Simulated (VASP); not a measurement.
Calculation: LDA (Ceperley-Alder, Perdew-Zunger), VASP's LDA PAW potentials (set 64) (plane waves; VASP).

The input files of a VASP run:

INCAR:
```
SYSTEM = Se
PREC = Accurate; ENCUT = 500; LREAL = F
LASPH = T
EDIFF = 1E-6; NELM = 100; ALGO = Normal
LMAXMIX = 4
ISMEAR = 1; SIGMA = 0.1
IBRION = 2; NSW = 40; ISIF = 3
EDIFFG = -0.02; PSTRESS = 450
LWAVE = F; LCHARG = F
```

**POSCAR**
```
Se
1.0
  1.5439809329  -2.6742377162   0.0000000000
  1.5439809329   2.6742377162   0.0000000000
  0.0000000000   0.0000000000   5.4812257171
Se
3
Direct
  0.9999999992   0.3335700389   0.6666670000
  0.6664299619   0.6664299619   0.0000000000
  0.3335700389   0.9999999992   0.3333330000
```

KPOINTS:
```
Regular mesh
0
Gamma
11 11 6
```

POTCAR, in this order: Se (LDA.64 set). Program: vasp_std.

The run wrote:

File OSZICAR:
```
       N       E                     dE             d eps       ncg     rms          rms(c)
DAV:   1     0.836213367622E+02    0.83621E+02   -0.80689E+03  2184   0.120E+03
DAV:   2    -0.565090211809E+01   -0.89272E+02   -0.85440E+02  2967   0.194E+02
DAV:   3    -0.101549357615E+02   -0.45040E+01   -0.44318E+01  2634   0.481E+01
DAV:   4    -0.101883378263E+02   -0.33402E-01   -0.33319E-01  2490   0.452E+00
DAV:   5    -0.101885624333E+02   -0.22461E-03   -0.22451E-03  2554   0.309E-01    0.124E+01
DAV:   6    -0.101635627355E+02    0.25000E-01   -0.61573E-03  2394   0.544E-01    0.750E+00
DAV:   7    -0.101516017059E+02    0.11961E-01   -0.10727E-02  2279   0.744E-01    0.860E-02
DAV:   8    -0.101514795831E+02    0.12212E-03   -0.27857E-04  2469   0.124E-01    0.300E-02
DAV:   9    -0.101514739721E+02    0.56110E-05   -0.38025E-05  2539   0.384E-02    0.135E-02
DAV:  10    -0.101514736653E+02    0.30675E-06   -0.12050E-06  1577   0.824E-03
   1 F= 0.25616291E+01 E0= 0.25616144E+01  d E =0.256163E+01
```

File OUTCAR:
```
------------------------ aborting loop because EDIFF is reached ----------------------------------------
  FORCE on cell =-STRESS in cart. coord.  units (eV):
  Direction    XX          YY          ZZ          XY          YZ          ZX
  --------------------------------------------------------------------------------------
  Total       12.7177284     12.7175790     12.7056611      0.0000000      0.0000000      0.0000000
  in kB      450.1637320    450.1584446    449.7365913      0.0000000      0.0000000      0.0000000
  external PRESSURE =       0.0195893 kB  Pullay stress =     450.0000000 kB
  volume of cell :       45.26
      direct lattice vectors                 reciprocal lattice vectors
     1.543980933 -2.674237716  0.000000000     0.323838196 -0.186969168  0.000000000
     1.543980933  2.674237716  0.000000000     0.323838196  0.186969168  0.000000000
     0.000000000  0.000000000  5.481225717     0.000000000  0.000000000  0.182440945
 POSITION                                       TOTAL-FORCE (eV/Angst)
 -----------------------------------------------------------------------------------
      2.05901     -1.78219      3.65415        -0.001337     -0.002315     -0.000000
      2.05791      0.00000      0.00000         0.002673      0.000000     -0.000000
      2.05901      1.78219      1.82707        -0.001337      0.002315      0.000000
 -----------------------------------------------------------------------------------
    total drift:                               -0.000169     -0.000345      0.000012
  FREE ENERGIE OF THE ION-ELECTRON SYSTEM (eV)
  ---------------------------------------------------
  free  energy   TOTEN  =       -10.1514736653 eV

  energy  without entropy=      -10.1515176348  energy(sigma->0) =      -10.15148832
  enthalpy is  TOTEN    =         2.5616290577 eV   P V=       12.7131027230

 reached required accuracy - stopping structural energy minimisation
```
(Selected blocks of OUTCAR.)

### OUTCAR
```
 val. band max:        9.9810180371   @ k =  -0.0909   0.2727   0.1667

 cond. band min:       9.9921821088   @ k =   0.4545   0.0909   0.3333


 Fermi energy:         9.9909501417

 k-point     1 :       0.0000    0.0000    0.0000
  band No.  band energies     occupation
      1      -9.7023      2.00000
      2      -4.9910      2.00000
      3      -4.9909      2.00000
      4       7.9516      2.00000
      5       7.9516      2.00000
      6       9.1511      2.00000
      7       9.1563      2.00000
      8       9.1563      2.00000
      9       9.1615      2.00000
     10      12.8592      0.00000
     11      12.8592      0.00000
     12      15.1193      0.00000
     13      15.7391      0.00000

 k-point     2 :       0.0909    0.0000    0.0000
  band No.  band energies     occupation
      1      -9.5459      2.00000
      2      -4.8621      2.00000
      3      -4.8551      2.00000
      4       6.6665      2.00000
      5       7.2552      2.00000
      6       8.1407      2.00000
      7       8.9336      2.00000
      8       9.9463      1.67845
      9      10.1143     -0.07089
     10      11.8245     -0.00000
     11      12.5286      0.00000
     12      14.2791      0.00000
     13      16.0923      0.00000

 k-point     3 :       0.1818   -0.0000    0.0000
  band No.  band energies     occupation
      1      -9.0799      2.00000
      2      -4.5148      2.00000
      3      -4.4478      2.00000
      4       4.4401      2.00000
      5       5.8897      2.00000
      6       7.1466      2.00000
      7       9.1847      2.00000
      8       9.4881      2.00000
      9      10.2896     -0.00020
     10      10.8418     -0.00000
     11      11.8129     -0.00000
     12      13.2483      0.00000
     13      14.9911      0.00000

 k-point     4 :       0.2727   -0.0000    0.0000
  band No.  band energies     occupation
      1      -8.3160      2.00000
      2      -4.0988      2.00000
      3      -3.7905      2.00000
...
```

The crystal is Se, started from the trigonal chain structure and relaxed first under an external pressure of 45 GPa. The separate chains are gone in this cell: each atom has six neighbours at 2.55 Å, and the atoms lie almost on a rhombohedral lattice with one atom per primitive cell. It is a metal at this level. Other high-pressure phases of Se were not compared here, so this need not be the stable one.
